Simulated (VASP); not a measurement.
Data:

```yaml
crystal:
  lattice:
    - [3.94530, 0.00000, 0.00000]
    - [0.00000, 3.94530, 0.00000]
    - [0.00000, 0.00000, 3.94530]
  atoms:
    - { symbol: Ti, position: [0.00000, 0.00000, 0.00000] }
    - { symbol: Pt, position: [0.99366, 0.50000, 0.50000] }
    - { symbol: Pt, position: [0.50000, 0.00000, 0.50000] }
    - { symbol: Pt, position: [0.50000, 0.50000, 0.00000] }
```

Calculation: PBE GGA, VASP's PBE PAW potentials (set 64) (plane waves; VASP 6.6.1). Run with 480 eV cut-off, 8×8×8 Γ-centred mesh, first-order Methfessel-Paxton smearing of 0.10 eV, potentials Ti_sv Pt.

Task: Which forces act on the atoms, in eV/Å?

Result: 
```csv
atom,Fx,Fy,Fz
Ti1,-0.020,0.000,0.000
Pt2,0.313,0.000,0.000
Pt3,-0.147,0.000,0.000
Pt4,-0.147,0.000,0.000
```

Task: Give the stress tensor in GPa (positive for a compressed cell).

Result: 
```
0.25  0.00  0.00
0.00  0.23  0.00
0.00  0.00  0.23
```
The pressure is its mean diagonal, 0.24 GPa.

The compound is Pt3Ti in the L1_2 structure. This cell was strained or had an atom moved on purpose.
